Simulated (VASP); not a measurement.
**How U changes CoGe**

Wanted: how far the results for CoGe hang on the Hubbard correction. The start is a computed cell from the Materials Project.

Main program and level: VASP 6.6.1; LDA, spin-polarised from a ferromagnetic start; plane waves and PAW (Ge, Co), in the first sound run; inputs show where later runs differ.

## (1) The structure

The structure is cubic, space group P2_13 (No. 198). Conventional cell: a = 4.579 Å, b = 4.579 Å, c = 4.579 Å, α = 90.00°, β = 90.00°, γ = 90.00°. Nearest to Ge lie 7 Co at 2.36 to 2.57 Å. Nearest to Co lie 7 Ge at 2.36 to 2.57 Å. Farther neighbours are not listed.

As a file:

```cif
data_structure
_symmetry_space_group_name_H-M 'P2_13'
_symmetry_Int_Tables_number 198
_cell_length_a 4.5795
_cell_length_b 4.5795
_cell_length_c 4.5795
_cell_angle_alpha 90.000
_cell_angle_beta 90.000
_cell_angle_gamma 90.000
_cell_volume 96.04
loop_
_atom_site_label
_atom_site_type_symbol
_atom_site_symmetry_multiplicity
_atom_site_Wyckoff_symbol
_atom_site_fract_x
_atom_site_fract_y
_atom_site_fract_z
_atom_site_occupancy
Ge1 Ge 4 a 0.16019 0.33981 0.66019 1
Co1 Co 4 a 0.86317 0.63683 0.36317 1
```

## (2) Series over U, start order fm, U 0

U penalises partly filled orbitals; repeating the run over U shows how far moments and gap depend on it.

File INCAR:

```
SYSTEM = CoGe
PREC = Normal
ENCUT = 350
EDIFF = 1E-06
NELM = 150
ISMEAR = 0
SIGMA = 0.05
LREAL = .FALSE.
ALGO = Normal
GGA = CA
NBANDS = 40
ISPIN = 2
MAGMOM = 0 0 0 0 2 2 2 2
LASPH = .TRUE.
LMAXMIX = 4
LORBIT = 11
LWAVE = .FALSE.
LCHARG = .FALSE.
KPAR = 2
AMIX = 0.2
BMIX = 1E-04
AMIX_MAG = 0.8
BMIX_MAG = 1E-04
NEDOS = 1200
```

File POSCAR:

```
CoGe
1.0
    4.5794746600      0.0000000000      0.0000000000
    0.0000000000      4.5794746600      0.0000000000
    0.0000000000      0.0000000000      4.5794746600
Ge Co
4 4
Direct
    0.1601917900      0.3398082100      0.6601917900
    0.3398082100      0.6601917900      0.1601917900
    0.6601917900      0.1601917900      0.3398082100
    0.8398082100      0.8398082100      0.8398082100
    0.8631693800      0.6368306200      0.3631693800
    0.6368306200      0.3631693800      0.8631693800
    0.3631693800      0.8631693800      0.6368306200
    0.1368306200      0.1368306200      0.1368306200
```

File KPOINTS:

```
Automatic mesh
0
Gamma
4 4 4
0 0 0
```

PAW data sets: Ge and Co (LDA family, release 64).

The run is started by

```sh
> mpirun -np 2 vasp_std
```

Output:

```text
[banner, memory and clock lines left out]
running    2 mpi-ranks, on    1 nodes
 distrk:  each k-point on    1 cores,    2 groups
 distr:  one band on    1 cores,    1 groups

 POSCAR found type information on POSCAR GeCo
 POSCAR found :  2 types and       8 ions
 LDA part: xc-table for (Slater(with rela. corr.)+CA(PZ))
 , standard interpolation
 POSCAR, INCAR and KPOINTS ok, starting setup
 FFT: planning ... GRIDC
 FFT: planning ... GRID_SOFT
 FFT: planning ... GRID
 WAVECAR not read
 entering main loop
       N       E                     dE             d eps       ncg     rms          rms(c)
DAV:   1     0.293430969559E+03    0.29343E+03   -0.16647E+04  1760   0.109E+03
DAV:   2    -0.366768804631E+02   -0.33011E+03   -0.31067E+03  1776   0.282E+02
DAV:   3    -0.585345718192E+02   -0.21858E+02   -0.20625E+02  2088   0.879E+01
DAV:   4    -0.590331794240E+02   -0.49861E+00   -0.49572E+00  2032   0.130E+01
DAV:   5    -0.590453890042E+02   -0.12210E-01   -0.12208E-01  2376   0.170E+00    0.238E+01
DAV:   6    -0.566614332960E+02    0.23840E+01   -0.17162E+01  2144   0.553E+01    0.138E+01
DAV:   7    -0.561008335445E+02    0.56060E+00   -0.26307E+00  2232   0.222E+01    0.900E+00
DAV:   8    -0.560461813752E+02    0.54652E-01   -0.80859E-01  2464   0.750E+00    0.371E+00
DAV:   9    -0.560252450806E+02    0.20936E-01   -0.11072E-01  2208   0.337E+00    0.214E+00
DAV:  10    -0.560091949175E+02    0.16050E-01   -0.95632E-03  2224   0.704E-01    0.835E-01
DAV:  11    -0.560064261857E+02    0.27687E-02   -0.19055E-03  2224   0.338E-01    0.364E-01
DAV:  12    -0.560060624505E+02    0.36374E-03   -0.15377E-03  2344   0.373E-01    0.112E-01
DAV:  13    -0.560059816182E+02    0.80832E-04   -0.45623E-04  2152   0.148E-01    0.417E-02
DAV:  14    -0.560059820214E+02   -0.40326E-06   -0.66991E-05  2000   0.878E-02    0.255E-02
DAV:  15    -0.560059817692E+02    0.25223E-06   -0.50585E-06  1912   0.229E-02
   1 F= -.56005982E+02 E0= -.56004556E+02  d E =-.285056E-02  mag=     0.0027
```

It took 8.6 s on 2 MPI ranks of Intel Xeon 6975P-C (Granite Rapids), shared host; peak memory 0.28 GiB.

The logs omit lines about the potential files and the build; timing stands in the text.

From OUTCAR (step 2):

```text
ion  position               nearest neighbor table
   1  0.160  0.340  0.660-   5 2.36   6 2.37   7 2.37   8 2.37   6 2.57   8 2.57   7 2.57   2 2.84
                             2 2.84   3 2.84   4 2.84   3 2.84   4 2.84
   2  0.340  0.660  0.160-   6 2.36   5 2.37   7 2.37   8 2.37   5 2.57   7 2.57   8 2.57   1 2.84
                             1 2.84   3 2.84   3 2.84   4 2.84   4 2.84
   3  0.660  0.160  0.340-   7 2.36   6 2.37   5 2.37   8 2.37   8 2.57   5 2.57   6 2.57   1 2.84
                             4 2.84   2 2.84   2 2.84   1 2.84   4 2.84
   4  0.840  0.840  0.840-   8 2.36   6 2.37   7 2.37   5 2.37   7 2.57   6 2.57   5 2.57   2 2.84
                             3 2.84   1 2.84   3 2.84   1 2.84   2 2.84
   5  0.863  0.637  0.363-   1 2.36   2 2.37   3 2.37   4 2.37   2 2.57   4 2.57   3 2.57   8 2.81
                             6 2.81   6 2.81   8 2.81   7 2.81   7 2.81
   6  0.637  0.363  0.863-   2 2.36   1 2.37   3 2.37   4 2.37   1 2.57   3 2.57   4 2.57   8 2.81
                             5 2.81   5 2.81   7 2.81   7 2.81   8 2.81
   7  0.363  0.863  0.637-   3 2.36   2 2.37   1 2.37   4 2.37   4 2.57   1 2.57   2 2.57   8 2.81
                             8 2.81   5 2.81   6 2.81   6 2.81   5 2.81
   8  0.137  0.137  0.137-   4 2.36   2 2.37   3 2.37   1 2.37   3 2.57   2 2.57   1 2.57   5 2.81
                             6 2.81   7 2.81   7 2.81   5 2.81   6 2.81

  LATTYP: Found a simple cubic cell.
 ALAT       =     4.5794746600

 Subroutine GETGRP returns: Found 12 space group operations
 (whereof  3 operations were pure point group operations)

The static configuration has the point symmetry C_3 .
 The point group associated with its full space group is T   .

 Found     11 irreducible k-points:

   k-points           NKPTS =     11   k-points in BZ     NKDIM =     11   number of bands    NBANDS=     40

   dimension x,y,z NGX =    24 NGY =   24 NGZ =   24
   dimension x,y,z NGXF=    48 NGYF=   48 NGZF=   48

   ENCUT  =  350.0 eV  25.72 Ry    5.07 a.u.   6.99  6.99  6.99*2*pi/ulx,y,z

   NELECT =      52.0000    total number of electrons

 k-points in reciprocal lattice and weights: Automatic mesh
   0.00000000  0.00000000  0.00000000       0.016
   0.25000000  0.00000000  0.00000000       0.094
   0.50000000  0.00000000  0.00000000       0.047
   0.25000000  0.25000000  0.00000000       0.188
   0.50000000  0.25000000  0.00000000       0.094
  -0.25000000  0.50000000  0.00000000       0.094
   0.50000000  0.50000000  0.00000000       0.047
   0.25000000  0.25000000  0.25000000       0.125
   0.50000000  0.25000000  0.25000000       0.188
   0.50000000  0.50000000  0.25000000       0.094
   0.50000000  0.50000000  0.50000000       0.016

 average (electrostatic) potential at core
       1 -29.7380       2 -29.7380       3 -29.7380       4 -29.7380       5 -78.4928
       6 -78.4928       7 -78.4928       8 -78.4928

 E-fermi :   9.4837

 spin component 1
 k-point     1 :       0.0000    0.0000    0.0000
  band No.  band energies     occupation
    ...
     23       8.7894      1.00000
     24       8.7894      1.00000
     25       9.4157      0.97278
     26       9.4157      0.97278
     27       9.4157      0.97278
     28      11.3622      0.00000
     29      11.3622      0.00000
     30      11.3622      0.00000
     31      12.3407      0.00000
     32      12.3407      0.00000
    ...

 k-point     2 :       0.2500    0.0000    0.0000
  band No.  band energies     occupation
    ...
     22       8.6981      1.00000
     23       8.8092      1.00000
     24       8.9274      1.00000
     25       9.1938      1.00000
     26       9.2828      1.00000
     27      10.2364      0.00000
     28      10.5900      0.00000
     29      10.8511      0.00000
     30      11.1384      0.00000
     31      11.4353      0.00000
    ...

 k-point     3 :       0.5000    0.0000    0.0000
  band No.  band energies     occupation
    ...
     22       8.5680      1.00000
     23       8.8963      1.00000
     24       8.8963      1.00000
     25       9.0669      1.00000
     26       9.0669      1.00000
     27      10.4451      0.00000
     28      10.4451      0.00000
     29      10.5028      0.00000
     30      10.5028      0.00000
     31      13.2704      0.00000
    ...

 k-point     4 :       0.2500    0.2500    0.0000
  band No.  band energies     occupation
    ...
     22       8.5166      1.00000
     23       8.7282      1.00000
     24       8.8953      1.00000
     25       9.0485      1.00000
     26       9.3316      0.99999
     27      10.1403      0.00000
     28      10.5743      0.00000
     29      11.0560      0.00000
     30      11.3469      0.00000
     31      11.6034      0.00000
    ...

 k-point     5 :       0.5000    0.2500    0.0000
  band No.  band energies     occupation
    ...
     22       8.4045      1.00000
     23       8.7378      1.00000
     24       8.7378      1.00000
     25       9.1426      1.00000
     26       9.1426      1.00000
     27      10.2215      0.00000
     28      10.2215      0.00000
     29      11.4702      0.00000
     30      11.4702      0.00000
     31      11.8350      0.00000
    ...

 k-point     6 :      -0.2500    0.5000    0.0000
  band No.  band energies     occupation
    ...
     22       8.3641      1.00000
     23       8.7671      1.00000
     24       8.7671      1.00000
     25       9.1878      1.00000
     26       9.1878      1.00000
     27      10.3084      0.00000
     28      10.3084      0.00000
     29      11.3286      0.00000
     30      11.3286      0.00000
     31      11.9105      0.00000
    ...

  Total       -3.4610463     -3.4610463     -3.4610463      0.0000000      0.0000000      0.0000000
  in kB      -57.7392333    -57.7392333    -57.7392333      0.0000000      0.0000000      0.0000000
  external PRESSURE =     -57.7392333 kB  Pullay stress =       0.0000000 kB

  energy-cutoff  :      350.00
  volume of cell :       96.04
      direct lattice vectors                 reciprocal lattice vectors
     4.579474660  0.000000000  0.000000000     0.218365659  0.000000000  0.000000000
     0.000000000  4.579474660  0.000000000     0.000000000  0.218365659  0.000000000
     0.000000000  0.000000000  4.579474660     0.000000000  0.000000000  0.218365659

 POSITION                                       TOTAL-FORCE (eV/Angst)
 -----------------------------------------------------------------------------------
      0.73359      1.55614      3.02333         0.043826     -0.043826      0.043826
      1.55614      3.02333      0.73359        -0.043826      0.043826      0.043826
      3.02333      0.73359      1.55614         0.043826      0.043826     -0.043826
      3.84588      3.84588      3.84588        -0.043826     -0.043826     -0.043826
      3.95286      2.91635      1.66312         0.029402     -0.029402      0.029402
      2.91635      1.66312      3.95286        -0.029402      0.029402      0.029402
      1.66312      3.95286      2.91635         0.029402      0.029402     -0.029402
      0.62661      0.62661      0.62661        -0.029402     -0.029402     -0.029402
 -----------------------------------------------------------------------------------
    total drift:                                0.000001      0.000001      0.000000

  FREE ENERGIE OF THE ION-ELECTRON SYSTEM (eV)
  ---------------------------------------------------
  free  energy   TOTEN  =       -56.0059817692 eV

  energy  without entropy=      -56.0031312128  energy(sigma->0) =      -56.00455649

 total charge
# of ion       s       p       d       tot
------------------------------------------
    1        1.118   1.260   0.157   2.534
    2        1.118   1.260   0.157   2.534
    3        1.118   1.260   0.157   2.534
    4        1.118   1.260   0.157   2.534
    5        0.393   0.514   7.555   8.462
    6        0.393   0.514   7.555   8.462
    7        0.393   0.514   7.555   8.462
    8        0.393   0.514   7.555   8.462
--------------------------------------------------
tot          6.045   7.094  30.849  43.988

 magnetization (x)
# of ion       s       p       d       tot
------------------------------------------
    1        0.000   0.000   0.000   0.000
    2        0.000   0.000   0.000   0.000
    3        0.000   0.000   0.000   0.000
    4        0.000   0.000   0.000   0.000
    5        0.000   0.000  -0.000  -0.000
    6        0.000   0.000  -0.000  -0.000
    7        0.000   0.000  -0.000  -0.000
    8        0.000   0.000  -0.000  -0.000
--------------------------------------------------
tot          0.000   0.000  -0.001  -0.000

[... 6 further parts left out ...]
```

The k-mesh is coarse for a metal. The data set Ge keeps the semicore shell frozen, which is cheaper and a little less accurate.

Numbers from this step:

```
electronic cycles                                 : 15
electrons                                         : 52
free energy (TOTEN)                               : -56.0060 eV
energy at zero smearing                           : -56.0046 eV
Fermi energy                                      : 9.484 eV
moment of the cell, from the last line of the log : 0 μB
labelled metallic, from the levels on this mesh   : yes
```

The spin moment in the PAW sphere vanishes on all atoms.

Energy at zero smearing: -56.00456 eV.

(Continued in part 2 of 4.)

[Lines on the potential files, build, host, timing and source positions are cut from VASP's logs without a mark.]

[Logs are printed without paths, hosts, clocks, repeated set-up lines and the standing remarks that a program may print on its own settings, such as how far it seeks lower states.]

[Hosts, paths, dates, database ids (printed as entryN), source tags and the programs' standing remarks are cut or masked in the printed files.]

[In band tables of VASP the shares of atoms and orbitals are scaled to a sum of 1 inside the atoms' spheres.]

[Runs that stopped without an error message from VASP are left out.]
